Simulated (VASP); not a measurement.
# YbRu (Fm-3m) in VASP: reference runs

How does YbRu come out in PBE? The cell is run as given.

Program: VASP 6.6.1. These are calculated values, not measurements. Logs are shortened: lines on timing, memory, paths and dates and some standing lists are left out, and cuts for length are marked.

## (1) Starting point

It takes space group Fm-3m (No. 225, cubic). Conventional cell: a = 5.549 Å, b = 5.549 Å, c = 5.549 Å, α = 90.00°, β = 90.00°, γ = 90.00°. Yb (site symmetry m-3m) is surrounded by 6 Ru at 2.77 Å. Ru (site symmetry m-3m) is surrounded by 6 Yb at 2.77 Å.

The cell was built by a generator and needn't be a form met in nature.

## (2) Single point, PBE, collinear spin, ferromagnetic start

Contents of INCAR:

```
SYSTEM = YbRu
PREC = Accurate
ENCUT = 520
EDIFF = 1E-7
ISMEAR = -1
SIGMA = 0.05
LREAL = .False.
LASPH = .True.
NELM = 120
ALGO = Normal
ISIF = 2
LWAVE = .False.
LCHARG = .False.
ISPIN = 2
MAGMOM = 1 1
LORBIT = 11
LMAXMIX = 6
GGA = PE
NBANDS = 30
```

Contents of KPOINTS:

```
regular mesh
0
Gamma
  8 8 8
  0 0 0
```

Contents of POSCAR:

```
YbRu
1.0
    0.0000000000      2.7745200000      2.7745200000
    2.7745200000      0.0000000000      2.7745200000
    2.7745200000      2.7745200000      0.0000000000
Yb Ru
1 1
Direct
    0.5000000000      0.5000000000      0.5000000000
    0.0000000000      0.0000000000      0.0000000000
```

Potentials or basis: VASP PAW PBE potentials, release 64 (Yb, Ru_pv).

Started as:

```bash
$ cat potpaw_PBE.64/Yb/POTCAR potpaw_PBE.64/Ru_pv/POTCAR > POTCAR
$ mpirun -np 1 vasp_std > vasp.out
```

OUTCAR:

```text
SYSTEM = YbRu
   PREC = Accurate
   ENCUT = 520
   EDIFF = 1E-7
   ISMEAR = -1
   LREAL = .False.
   LASPH = .True.
   NELM = 120
   ISIF = 2
   ISPIN = 2
   LORBIT = 11
   GGA = PE

 ion  position               nearest neighbor table
   1  0.500  0.500  0.500-   2 2.77   2 2.77   2 2.77   2 2.77   2 2.77   2 2.77
   2  0.000  0.000  0.000-   1 2.77   1 2.77   1 2.77   1 2.77   1 2.77   1 2.77

  LATTYP: Found a face centered cubic cell.
 ALAT       =     5.5490400000

  Lattice vectors:

 A1 = (   0.0000000000,   2.7745200000,   2.7745200000)
 A2 = (   2.7745200000,   0.0000000000,   2.7745200000)
 A3 = (   2.7745200000,   2.7745200000,   0.0000000000)

Analysis of symmetry for initial positions (statically):
=====================================================================
 Subroutine PRICEL returns:
 Original cell was already a primitive cell.

 Routine SETGRP: Setting up the symmetry group for a
 face centered cubic supercell.

 Subroutine GETGRP returns: Found 48 space group operations
 (whereof 48 operations were pure point group operations)
 out of a pool of 48 trial point group operations.

The static configuration has the point symmetry O_h .

Analysis of symmetry for dynamics (positions and initial velocities):
=====================================================================
 Subroutine PRICEL returns:
 Original cell was already a primitive cell.

 Routine SETGRP: Setting up the symmetry group for a
 face centered cubic supercell.

 Subroutine GETGRP returns: Found 48 space group operations
 (whereof 48 operations were pure point group operations)
 out of a pool of 48 trial point group operations.

The dynamic configuration has the point symmetry O_h .

Analysis of structural, dynamic, and magnetic symmetry:
=====================================================================
 Subroutine PRICEL returns:
 Original cell was already a primitive cell.

 Routine SETGRP: Setting up the symmetry group for a
 face centered cubic supercell.

 Subroutine GETGRP returns: Found 48 space group operations
 (whereof 48 operations were pure point group operations)
 out of a pool of 48 trial point group operations.

The overall configuration has the point symmetry O_h .

[... 116 lines left out ...]
   IMIX   =      4    mixing-type and parameters
     AMIX     =   0.40;   BMIX     =  1.00
     AMIX_MAG =   1.60;   BMIX_MAG =  1.00
  volume/ion in A,a.u.               =      21.36       144.13
  Fermi-wavevector in a.u.,A,eV,Ry     =   1.574484  2.975343 33.728828  2.478999
  Thomas-Fermi vector in A             =   2.675611
   LORBIT       =     11    0 simple, 1 ext, 2 COOP (PROOUT), +10 PAW based schemes
   GGA     = PE    functional components
   LHFCALC =     F    Hartree Fock is set to
   AEXX    =    0.0000 exact exchange contribution
   IVDW    =     0    specifies the selected vdW correction
   LEPSILON=     F    determine dielectric tensor
   LRPA    =     F    only Hartree local field effects (RPA)
 spin polarized calculation
  energy-cutoff  :      520.00
  volume of cell :       42.72
 maximum number of plane-waves:      1174
 NGX is ok and might be reduce to    30
   NGX = 15   NGY = 15   NGZ = 15

 number of electron      38.0000006 magnetization       1.0524171

 Free energy of the ion-electron system (eV)
  ---------------------------------------------------
  ext. energy  EPLUGINS =         0.00000000
  ---------------------------------------------------
  free energy    TOTEN  =       -11.44016907 eV

  energy without entropy =      -11.40298710  energy(sigma->0) =      -11.42157808

 E-fermi :   4.5256     XC(G=0): -11.6129

 val. band max:        4.5246314114   @ k =   0.3750   0.2500   0.1250
 cond. band min:       4.5272723193   @ k =   0.3750   0.1250   0.0000
 fundamental gap:      0.0026409079
 Fermi energy:         4.5256065286

 spin component 1

 k-point     1 :       0.0000    0.0000    0.0000
  band No.  band energies     occupation
      1     -46.6503      1.00000
      2     -37.2365      1.00000
      3     -37.2365      1.00000
      4     -37.2365      1.00000
      5     -18.7474      1.00000
      6     -18.7474      1.00000
[... 781 lines left out ...]
     29      16.9792      0.00000
     30      17.9465      0.00000

 [... further k-points ...]

 spin component 2

 k-point     1 :       0.0000    0.0000    0.0000
  band No.  band energies     occupation
      1     -46.5307      1.00000
      2     -36.6690      1.00000
      3     -36.6690      1.00000
      4     -36.6690      1.00000
      5     -18.6803      1.00000
      6     -18.6803      1.00000
[... 781 lines left out ...]
     29      17.8726      0.00000
     30      18.0050      0.00000

 [... further k-points ...]

------------------------ aborting loop because EDIFF is reached ----------------------------------------

  FORCE on cell =-STRESS in cart. coord.  units (eV):
  Direction    XX          YY          ZZ          XY          YZ          ZX
  --------------------------------------------------------------------------------------
  -------------------------------------------------------------------------------------
  Total        0.1989823      0.1989823      0.1989823      0.0000000      0.0000000      0.0000000
  in kB        7.4633089      7.4633089      7.4633089      0.0000000      0.0000000      0.0000000
  external PRESSURE =       7.4633089 kB  Pullay stress =       0.0000000 kB

 VOLUME and BASIS-vectors are now :
 -----------------------------------------------------------------------------
  energy-cutoff  :      520.00
  volume of cell :       42.72
      direct lattice vectors                 reciprocal lattice vectors
     0.000000000  2.774520000  2.774520000    -0.180211352  0.180211352  0.180211352
     2.774520000  0.000000000  2.774520000     0.180211352 -0.180211352  0.180211352
     2.774520000  2.774520000  0.000000000     0.180211352  0.180211352 -0.180211352

 POSITION                                       TOTAL-FORCE (eV/Angst)
 -----------------------------------------------------------------------------------
      2.77452      2.77452      2.77452         0.000000     -0.000000     -0.000000
      0.00000      0.00000      0.00000        -0.000000      0.000000      0.000000
 -----------------------------------------------------------------------------------
    total drift:                                0.000000      0.000000      0.000000

  FREE ENERGIE OF THE ION-ELECTRON SYSTEM (eV)
  ---------------------------------------------------
  free  energy   TOTEN  =       -11.4401690665 eV

  energy  without entropy=      -11.4029871006  energy(sigma->0) =      -11.42157808

 total charge

# of ion       s       p       d       f       tot
--------------------------------------------------
    1        2.234   6.057   0.620  13.391  22.302
    2        0.340   6.055   6.311   0.000  12.707
--------------------------------------------------
tot          2.574  12.112   6.932  13.391  35.009

 magnetization (x)

# of ion       s       p       d       f       tot
--------------------------------------------------
    1       -0.004  -0.010  -0.021   0.310   0.275
    2        0.011  -0.001   0.761   0.000   0.771
--------------------------------------------------
tot          0.007  -0.011   0.740   0.310   1.046
```

stdout:

```text
POSCAR found type information on POSCAR YbRu
 POSCAR found :  2 types and       2 ions
 scaLAPACK will be used
 LDA part: xc-table for (Slater+PW92), standard interpolation
 POSCAR, INCAR and KPOINTS ok, starting setup
 FFT: planning ... GRIDC
 FFT: planning ... GRID_SOFT
 FFT: planning ... GRID
 WAVECAR not read
 entering main loop
```

Wall time 4.2 min (1 thread of Intel Xeon Platinum 8259CL at 2.50GHz (Skylake/Cascade Lake), shared host); peak memory 0.24 GiB.

What came out:

- Free energy: -11.4402 eV
- Pressure: 0.7 GPa
- Band gap on the k mesh: none (metal or under the smearing width)
- Net moment: 1.05 μB per cell
- Site moments: Yb +0.28; Ru +0.77 μB
- Valence electrons inside the program's atomic spheres: Yb 22.30; Ru 12.71

Caveat: spin-orbit coupling is left out, which moves the levels of the heavy elements; without U or exact exchange the f levels are misplaced, which can close gaps and shift moments and volumes. The state reached can hang on the start; a lower one may exist.
